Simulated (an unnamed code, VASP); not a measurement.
**Cross-check of TiSe2 between VASP and the unnamed code**

Wanted: the spread between two codes on one cell, functional and k mesh. The cell is taken from a series of runs on this material, whose earlier steps may have relaxed, scaled, displaced or heated it; both programs get it as it stands.

Calculated with the unnamed code; plane waves, with VASP 6.6.1 beside it; PBEsol.

### 1. The starting structure

The cell holds 3 atoms: 1 Ti and 2 Se. Its edges and angles: a = 3.501 Å, b = 3.501 Å, c = 29.927 Å, α = 90.0°, β = 90.0°, γ = 120.0°. Vacuum lies along c.

As a file:

```
Ti Se
1.0
     3.50068    0.00000    0.00000
    -1.75034    3.03168    0.00000
     0.00000    0.00000   29.92720
Ti Se
1 2
Direct
  0.00000 0.00000 0.33414
  0.33333 0.66667 0.38546
  0.66667 0.33333 0.28283
```

### 2. VASP: zone-centre phonons, PBEsol

Second derivatives magnify differences that forces hide, and they need a tight electronic threshold.

Lines of VASP's logs that name or quote its potential files are left out.

The input, INCAR:

```
SYSTEM = TiSe2
PREC = Accurate
ENCUT = 500
EDIFF = 1E-08
NELM = 120
ISMEAR = 1
SIGMA = 0.2
LREAL = .FALSE.
ALGO = Normal
GGA = PS
NBANDS = 18
LASPH = .TRUE.
LORBIT = 11
LWAVE = .FALSE.
LCHARG = .FALSE.
ISIF = 2
IBRION = 8
GGA_COMPAT = .FALSE.
NELMDL = -8
KPAR = 2
```

The input, POSCAR:

```
TiSe2
1.0
    3.5006803151      0.0000000000      0.0000000000
   -1.7503401575      3.0316780834      0.0000000000
    0.0000000000      0.0000000000     29.9272000000
Ti Se
1 2
Direct
    0.0000000000      0.0000000000      0.3341441899
    0.3333333333      0.6666666667      0.3854631544
    0.6666666667      0.3333333333      0.2828252254
```

The input, KPOINTS:

```
Automatic mesh
0
Gamma
15 15 1
0 0 0
```

Potentials, in the order of the species: Ti_sv and Se (PBE family, release 64).

Command:

```bash
$ mpirun -np 2 vasp_std
```

Numbers of over 12 decimals in the logs are rounded to 6 here.

Log:

```text
[banner, memory and clock lines left out]
running    2 mpi-ranks, on    1 nodes
 distrk:  each k-point on    1 cores,    2 groups
 distr:  one band on    1 cores,    1 groups

 POSCAR found type information on POSCAR TiSe
 POSCAR found :  2 types and       3 ions
|                                                                             |
|               ----> ADVICE to this user running VASP <----                  |
|                                                                             |
|     You enforced a specific xc type in the INCAR file but a different       |
|     [... a line on the potential file left out ...]
|     I HOPE YOU KNOW WHAT YOU ARE DOING!                                     |
|                                                                             |

 LDA part: xc-table for (Slater+PW92), standard interpolation
 POSCAR, INCAR and KPOINTS ok, starting setup
 FFT: planning ... GRIDC
 FFT: planning ... GRID_SOFT
 FFT: planning ... GRID
 WAVECAR not read
 entering main loop
       N       E                     dE             d eps       ncg     rms          rms(c)
DAV:   1     0.165014722572E+03    0.16501E+03   -0.10211E+04  1188   0.956E+02
DAV:   2     0.133939783693E+01   -0.16368E+03   -0.15987E+03  1336   0.233E+02
DAV:   3    -0.214018904744E+02   -0.22741E+02   -0.22565E+02  1666   0.809E+01
DAV:   4    -0.224147956509E+02   -0.10129E+01   -0.10107E+01  1338   0.169E+01
DAV:   5    -0.224949905004E+02   -0.80195E-01   -0.80171E-01  1522   0.351E+00
DAV:   6    -0.224956381977E+02   -0.64770E-03   -0.64768E-03  1420   0.421E-01
DAV:   7    -0.224956590844E+02   -0.20887E-04   -0.20886E-04  1494   0.622E-02
DAV:   8    -0.224956592505E+02   -0.16613E-06   -0.16581E-06  1420   0.655E-03    0.127E+01
DAV:   9    -0.208068271674E+02    0.16888E+01   -0.30982E+01  1152   0.439E+01    0.108E+01
DAV:  10    -0.199227151607E+02    0.88411E+00   -0.24948E+01  1280   0.352E+01    0.569E+00
DAV:  11    -0.193972491919E+02    0.52547E+00   -0.37559E+00  1062   0.155E+01    0.158E+00
DAV:  12    -0.193778030847E+02    0.19446E-01   -0.14590E-01  1098   0.310E+00    0.811E-01
DAV:  13    -0.193710385830E+02    0.67645E-02   -0.26437E-02  1230   0.116E+00    0.309E-01
DAV:  14    -0.193698449584E+02    0.11936E-02   -0.24038E-03  1302   0.396E-01    0.108E-01
[...]
DAV:  24    -0.193704485370E+02   -0.12402E-04   -0.77885E-07  1126   0.460E-03    0.764E-04
DAV:  25    -0.193704523319E+02   -0.37950E-05   -0.13482E-07  1214   0.214E-03    0.435E-04
DAV:  26    -0.193704549169E+02   -0.25850E-05   -0.74579E-08  1108   0.140E-03    0.393E-04
DAV:  27    -0.193704561061E+02   -0.11892E-05   -0.30892E-08  1044   0.111E-03    0.129E-04
DAV:  28    -0.193704563510E+02   -0.24488E-06   -0.84414E-10   884   0.241E-04    0.136E-04
DAV:  29    -0.193704564542E+02   -0.10324E-06   -0.26242E-10   758   0.206E-04    0.314E-05
DAV:  30    -0.193704564728E+02   -0.18595E-07    0.90174E-10   690   0.842E-05    0.248E-05
DAV:  31    -0.193704564786E+02   -0.58194E-08    0.98382E-10   610   0.438E-05
   1 F= -.19370456E+02 E0= -.19370894E+02  d E =0.131394E-02
 Linear response reoptimize wavefunctions to high precision
DAV:   1    -0.193704564804E+02   -0.18167E-08    0.10342E-09   748   0.240E-05
DAV:   2    -0.193704564805E+02   -0.12733E-10    0.10467E-09   646   0.835E-06
DAV:   3    -0.193704564805E+02   -0.30923E-10    0.10409E-09   620   0.404E-06
 Linear response DOF=           4
 Linear response progress:
  Degree of freedom:   1/  4
       N       E                     dE             d eps       ncg     rms          rms(c)
RMM:   1    -0.715434184331E+00   -0.71543E+00    0.13412E+01  2320   0.133E+02
RMM:   2    -0.686347149993E+00    0.29087E-01   -0.33405E-01  3966   0.463E+00    0.231E-01
RMM:   3    -0.683611329090E+00    0.27358E-02   -0.23977E-02  4548   0.102E+00    0.118E-01
RMM:   4    -0.683576800378E+00    0.34529E-04   -0.15270E-02  5415   0.491E-01    0.337E-02
RMM:   5    -0.684806910130E+00   -0.12301E-02   -0.11125E-03  5601   0.176E-01    0.165E-02
RMM:   6    -0.685490169931E+00   -0.68326E-03   -0.37818E-04  5503   0.822E-02    0.381E-03
RMM:   7    -0.685508800199E+00   -0.18630E-04   -0.71903E-05  5791   0.378E-02    0.279E-03
RMM:   8    -0.685520767329E+00   -0.11967E-04   -0.38050E-05  5863   0.206E-02    0.110E-03
RMM:   9    -0.685554600450E+00   -0.33833E-04   -0.20962E-05  5999   0.116E-02    0.288E-04
RMM:  10    -0.685556044175E+00   -0.14437E-05   -0.16125E-05  6140   0.722E-03    0.143E-04
RMM:  11    -0.685558939065E+00   -0.28949E-05   -0.11378E-05  6034   0.494E-03    0.639E-05
RMM:  12    -0.685561431017E+00   -0.24920E-05   -0.91313E-06  6110   0.371E-03    0.389E-05
RMM:  13    -0.685561551745E+00   -0.12073E-06   -0.78479E-06  6210   0.294E-03    0.334E-05
RMM:  14    -0.685561031348E+00    0.52040E-06   -0.63822E-06  6113   0.241E-03    0.755E-05
RMM:  15    -0.685561923204E+00   -0.89186E-06   -0.57428E-06  5863   0.210E-03    0.631E-05
RMM:  16    -0.685562361136E+00   -0.43793E-06   -0.49968E-06  6004   0.184E-03    0.613E-05
RMM:  17    -0.685562500350E+00   -0.13921E-06   -0.44830E-06  6257   0.165E-03    0.734E-05
 first order change of Fermi-energy   0.11082E-03
 force on displaced ion       1 direction 1 :  -2.481   0.000   0.000
 Linear response progress:
  Degree of freedom:   2/  4
       N       E                     dE             d eps       ncg     rms          rms(c)
RMM:   1    -0.802991269834E+00   -0.80299E+00    0.20149E+01   976   0.137E+02
RMM:   2    -0.773579160806E+00    0.29412E-01   -0.26743E-01  1595   0.396E+00    0.252E-01
RMM:   3    -0.770858239835E+00    0.27209E-02   -0.28363E-02  1834   0.972E-01    0.132E-01
RMM:   4    -0.770813119664E+00    0.45120E-04   -0.18254E-02  2043   0.451E-01    0.474E-02
RMM:   5    -0.771737053327E+00   -0.92393E-03   -0.13729E-03  2301   0.166E-01    0.311E-02
RMM:   6    -0.772675572964E+00   -0.93852E-03   -0.39044E-04  2014   0.826E-02    0.836E-03
RMM:   7    -0.772855008143E+00   -0.17944E-03   -0.13355E-04  2210   0.433E-02    0.343E-03
RMM:   8    -0.772818299572E+00    0.36709E-04   -0.62837E-05  2298   0.241E-02    0.200E-03
RMM:   9    -0.772775407086E+00    0.42892E-04   -0.46456E-05  2212   0.166E-02    0.171E-03
RMM:  10    -0.772833785891E+00   -0.58379E-04   -0.32500E-05  2173   0.119E-02    0.333E-04
RMM:  11    -0.772849635454E+00   -0.15850E-04   -0.21902E-05  2236   0.893E-03    0.413E-04
RMM:  12    -0.772840601294E+00    0.90342E-05   -0.14845E-05  2347   0.692E-03    0.196E-04
RMM:  13    -0.772838652495E+00    0.19488E-05   -0.10922E-05  2241   0.568E-03    0.108E-04
RMM:  14    -0.772834205126E+00    0.44474E-05   -0.99524E-06  2288   0.475E-03    0.170E-04
[...]
RMM:  26    -0.772839028483E+00   -0.32821E-07   -0.23516E-06  2206   0.977E-04    0.439E-05
RMM:  27    -0.772839036551E+00   -0.80679E-08   -0.18250E-06  2359   0.892E-04    0.531E-05
RMM:  28    -0.772839034722E+00    0.18288E-08   -0.10509E-06  2450   0.816E-04    0.648E-05
RMM:  29    -0.772839049876E+00   -0.15154E-07   -0.10335E-06  2244   0.750E-04    0.757E-05
RMM:  30    -0.772839058055E+00   -0.81794E-08   -0.22876E-07  2212   0.695E-04    0.829E-05
RMM:  31    -0.772839068024E+00   -0.99684E-08   -0.38726E-07  2128   0.643E-04    0.920E-05
RMM:  32    -0.772839061469E+00    0.65550E-08    0.22742E-07  2511   0.602E-04    0.937E-05
RMM:  33    -0.772839059619E+00    0.18498E-08    0.15988E-07  2269   0.558E-04    0.980E-05
 first order change of Fermi-energy   0.15823E-03
 force on displaced ion       1 direction 3 :   0.000  -0.000 -12.338
 Linear response progress:
  Degree of freedom:   3/  4
       N       E                     dE             d eps       ncg     rms          rms(c)
RMM:   1    -0.805685169860E-01   -0.80569E-01   -0.10184E-02 10018   0.149E+00
RMM:   2    -0.753363921465E-01    0.52321E-02   -0.51734E-03  7896   0.390E-01    0.760E-02
RMM:   3    -0.756671423169E-01   -0.33075E-03   -0.13191E-03  9356   0.144E-01    0.442E-02
RMM:   4    -0.760871888871E-01   -0.42005E-03   -0.32960E-04  9320   0.830E-02    0.852E-03
RMM:   5    -0.760696797142E-01    0.17509E-04   -0.10226E-04 10119   0.377E-02    0.521E-03
RMM:   6    -0.760738220816E-01   -0.41424E-05   -0.19783E-05 10005   0.169E-02    0.269E-03
RMM:   7    -0.760794981845E-01   -0.56761E-05   -0.37317E-06  9790   0.907E-03    0.244E-03
RMM:   8    -0.760828909409E-01   -0.33928E-05   -0.27772E-06  9777   0.512E-03    0.921E-04
RMM:   9    -0.760846223168E-01   -0.17314E-05    0.15106E-06 10751   0.265E-03    0.289E-04
RMM:  10    -0.760851799244E-01   -0.55761E-06    0.52018E-07 10884   0.128E-03    0.141E-04
RMM:  11    -0.760854984710E-01   -0.31855E-06    0.33962E-07 10966   0.688E-04    0.393E-05
RMM:  12    -0.760854360640E-01    0.62407E-07    0.55018E-08 10969   0.385E-04    0.202E-05
RMM:  13    -0.760854234717E-01    0.12592E-07   -0.35261E-08 10891   0.229E-04    0.790E-06
RMM:  14    -0.760854324330E-01   -0.89613E-08   -0.10023E-07 10961   0.142E-04    0.842E-06
RMM:  15    -0.760854357702E-01   -0.33373E-08   -0.46260E-08 11039   0.941E-05    0.273E-06
 first order change of Fermi-energy   0.42406E-03
 force on displaced ion       2 direction 1 :  -3.351  -0.000   0.002
 Linear response progress:
  Degree of freedom:   4/  4
       N       E                     dE             d eps       ncg     rms          rms(c)
RMM:   1    -0.129856722758E+00   -0.12986E+00    0.85299E-04  2379   0.161E+00
RMM:   2    -0.123234387255E+00    0.66223E-02   -0.50692E-03  1957   0.390E-01    0.123E-01
RMM:   3    -0.123440223495E+00   -0.20584E-03   -0.10012E-03  1949   0.203E-01    0.116E-01
RMM:   4    -0.123447127445E+00   -0.69040E-05   -0.47196E-04  2011   0.150E-01    0.567E-02
RMM:   5    -0.123582170166E+00   -0.13504E-03   -0.18055E-04  2273   0.684E-02    0.156E-02
RMM:   6    -0.123574652556E+00    0.75176E-05   -0.49113E-05  2376   0.343E-02    0.997E-03
RMM:   7    -0.123558809736E+00    0.15843E-04   -0.11514E-05  2286   0.179E-02    0.375E-03
RMM:   8    -0.123559139436E+00   -0.32970E-06   -0.64095E-06  2425   0.945E-03    0.163E-03
RMM:   9    -0.123561213056E+00   -0.20736E-05   -0.28208E-07  2411   0.433E-03    0.136E-03
RMM:  10    -0.123561483580E+00   -0.27052E-06    0.44494E-07  2267   0.342E-03    0.578E-04
RMM:  11    -0.123561369747E+00    0.11383E-06   -0.78620E-08  2360   0.174E-03    0.161E-04
RMM:  12    -0.123561056168E+00    0.31358E-06   -0.71423E-07  2370   0.944E-04    0.612E-05
RMM:  13    -0.123561016979E+00    0.39189E-07   -0.68694E-07  2476   0.569E-04    0.831E-05
RMM:  14    -0.123561053046E+00   -0.36067E-07   -0.37311E-07  2457   0.314E-04    0.199E-05
RMM:  15    -0.123561075978E+00   -0.22932E-07   -0.37169E-08  2353   0.213E-04    0.115E-05
RMM:  16    -0.123561127796E+00   -0.51818E-07   -0.11038E-07  2461   0.143E-04    0.608E-06
RMM:  17    -0.123561159937E+00   -0.32141E-07    0.31072E-08  2483   0.104E-04    0.871E-06
RMM:  18    -0.123561181244E+00   -0.21307E-07   -0.23480E-07  2462   0.843E-05    0.693E-06
RMM:  19    -0.123561188173E+00   -0.69294E-08   -0.12596E-07  2318   0.754E-05    0.198E-06
RMM:  20    -0.123561197004E+00   -0.88309E-08   -0.24716E-07  2431   0.633E-05    0.125E-06
RMM:  21    -0.123561201006E+00   -0.40017E-08    0.74675E-08  2376   0.586E-05    0.736E-07
 first order change of Fermi-energy  -0.76986E-01
 force on displaced ion       2 direction 3 :   0.000  -0.000  -8.445
 Linear response finished
```

OUTCAR, selected parts (step 2):

```text
ion  position               nearest neighbor table
   1  0.000  0.000  0.334-   2 2.54   3 2.54   2 2.54   3 2.54   3 2.54   2 2.54
   2  0.333  0.667  0.385-   1 2.54   1 2.54   1 2.54
   3  0.667  0.333  0.283-   1 2.54   1 2.54   1 2.54

  LATTYP: Found a hexagonal cell.
 ALAT       =     3.5006803151
 C/A-ratio  =     8.5489668596

 Subroutine GETGRP returns: Found 12 space group operations
 (whereof  6 operations were pure point group operations)

The static configuration has the point symmetry C_3v.
 The point group associated with its full space group is D_3d.

 Found     27 irreducible k-points:

   k-points           NKPTS =     27   k-points in BZ     NKDIM =     27   number of bands    NBANDS=     18

   dimension x,y,z NGX =    28 NGY =   28 NGZ =  224
   dimension x,y,z NGXF=    56 NGYF=   56 NGZF=  448

   ENCUT  =  500.0 eV  36.75 Ry    6.06 a.u.   6.38  6.38 54.56*2*pi/ulx,y,z

   NELECT =      24.0000    total number of electrons

 k-points in reciprocal lattice and weights: Automatic mesh
   0.00000000  0.00000000  0.00000000       0.004
   0.06666667  0.00000000  0.00000000       0.027
   0.13333333 -0.00000000  0.00000000       0.027
   0.20000000 -0.00000000  0.00000000       0.027
   0.26666667 -0.00000000  0.00000000       0.027
   0.33333333  0.00000000  0.00000000       0.027
   0.40000000  0.00000000  0.00000000       0.027
   0.46666667  0.00000000  0.00000000       0.027
   0.06666667  0.06666667  0.00000000       0.027
[...]
0.33333333  0.26666667  0.00000000       0.053
   0.33333333  0.33333333  0.00000000       0.009

 average (electrostatic) potential at core
       1 -84.6884       2 -61.0606       3 -61.0606

  Total       -0.4391926     -0.4391926      0.0708741     -0.0000000      0.0000000      0.0000000
  in kB       -2.2154605     -2.2154605      0.3575168     -0.0000000      0.0000000      0.0000000
  external PRESSURE =      -1.3578014 kB  Pullay stress =       0.0000000 kB

  energy-cutoff  :      500.00
  volume of cell :      317.62
      direct lattice vectors                 reciprocal lattice vectors
     3.500680315  0.000000000  0.000000000     0.285658761  0.164925162  0.000000000
    -1.750340157  3.031678083  0.000000000     0.000000000  0.329850325  0.000000000
     0.000000000  0.000000000 29.927200000     0.000000000  0.000000000  0.033414419

 POSITION                                       TOTAL-FORCE (eV/Angst)
 -----------------------------------------------------------------------------------
      0.00000      0.00000     10.00000        -0.000000      0.000000     -0.000000
     -0.00000      2.02112     11.53583         0.000000     -0.000000      0.027116
      1.75034      1.01056      8.46417        -0.000000      0.000000     -0.027116
 -----------------------------------------------------------------------------------
    total drift:                                0.000000      0.000000      0.000068

 Eigenvectors and eigenvalues of the dynamical matrix
 ----------------------------------------------------

   1 f  =    9.060314 THz    56.927634 2PiTHz  302.219554 cm-1    37.470432 meV
             X         Y         Z           dx          dy          dz
      0.000000  0.000000 10.000000     0.000000   -0.000000   -0.875913
     -0.000000  2.021119 11.535833     0.000000   -0.000000    0.341157
      1.750340  1.010559  8.464167    -0.000000    0.000000    0.341157

   2 f  =    5.759293 THz    36.186707 2PiTHz  192.109346 cm-1    23.818513 meV
             X         Y         Z           dx          dy          dz
      0.000000  0.000000 10.000000     0.000000   -0.000000    0.000000
     -0.000000  2.021119 11.535833     0.000000   -0.000000    0.707107
      1.750340  1.010559  8.464167    -0.000000    0.000000   -0.707107

   3 f  =    4.126803 THz    25.929470 2PiTHz  137.655341 cm-1    17.067079 meV
             X         Y         Z           dx          dy          dz
      0.000000  0.000000 10.000000    -0.000000   -0.000000   -0.000000
     -0.000000  2.021119 11.535833    -0.522936   -0.475960   -0.000000
      1.750340  1.010559  8.464167     0.522936    0.475960   -0.000000

   4 f  =    4.126803 THz    25.929470 2PiTHz  137.655341 cm-1    17.067079 meV
             X         Y         Z           dx          dy          dz
      0.000000  0.000000 10.000000    -0.000000   -0.000000    0.000000
     -0.000000  2.021119 11.535833    -0.475960    0.522936    0.000000
      1.750340  1.010559  8.464167     0.475960   -0.522936   -0.000000

   5 f  =    4.047230 THz    25.429496 2PiTHz  135.001059 cm-1    16.737991 meV
             X         Y         Z           dx          dy          dz
      0.000000  0.000000 10.000000    -0.650290   -0.591885   -0.000000
     -0.000000  2.021119 11.535833     0.249036    0.226669   -0.000000
      1.750340  1.010559  8.464167     0.249036    0.226669   -0.000000

   6 f  =    4.047230 THz    25.429496 2PiTHz  135.001059 cm-1    16.737991 meV
             X         Y         Z           dx          dy          dz
      0.000000  0.000000 10.000000    -0.591885    0.650290    0.000000
     -0.000000  2.021119 11.535833     0.226669   -0.249036   -0.000000
      1.750340  1.010559  8.464167     0.226669   -0.249036   -0.000000

   7 f/i=    0.001317 THz     0.008278 2PiTHz    0.043947 cm-1     0.005449 meV
             X         Y         Z           dx          dy          dz
      0.000000  0.000000 10.000000    -0.000000   -0.000000    0.482469
     -0.000000  2.021119 11.535833    -0.000000   -0.000000    0.619364
      1.750340  1.010559  8.464167    -0.000000   -0.000000    0.619364

   8 f/i=    0.028180 THz     0.177058 2PiTHz    0.939972 cm-1     0.116542 meV
             X         Y         Z           dx          dy          dz
      0.000000  0.000000 10.000000    -0.324964    0.348130    0.000000
     -0.000000  2.021119 11.535833    -0.424277    0.454523    0.000000
      1.750340  1.010559  8.464167    -0.424277    0.454523    0.000000

   9 f/i=    0.028180 THz     0.177058 2PiTHz    0.939972 cm-1     0.116542 meV
             X         Y         Z           dx          dy          dz
      0.000000  0.000000 10.000000     0.348130    0.324964    0.000000
     -0.000000  2.021119 11.535833     0.454523    0.424277    0.000000
      1.750340  1.010559  8.464167     0.454523    0.424277    0.000000

 ELASTIC MODULI CONTR FROM IONIC RELAXATION (kBar)
 Direction    XX          YY          ZZ          XY          YZ          ZX
 --------------------------------------------------------------------------------
 XX         -78.3947    -55.2450   -130.0899     -0.0000     39.6959      0.0000
 YY         -55.2450    -78.3947   -130.0899     -0.0000    -39.6959     -0.0000
 ZZ        -130.0899   -130.0899   -253.2688     -0.0000      0.0000      0.0000
 XY          -0.0000     -0.0000     -0.0000    -11.5748     -0.0000     35.9925
 YZ          39.6959    -39.6959      0.0000     -0.0000   -136.1370     -0.0000
 ZX           0.0000     -0.0000      0.0000     35.9925     -0.0000   -111.9201
 --------------------------------------------------------------------------------
```

[end of part 1 of 2]

[Lines on the potential files, build, host, timing and source positions are cut from VASP's logs without a mark.]

[Logs are printed without paths, hosts, clocks, repeated set-up lines and the standing remarks that a program may print on its own settings, such as how far it seeks lower states.]

[Hosts, paths, dates, database ids (printed as entryN), source tags and the programs' standing remarks are cut or masked in the printed files.]

[VASP runs that did not converge can be left out without a line of their own.]
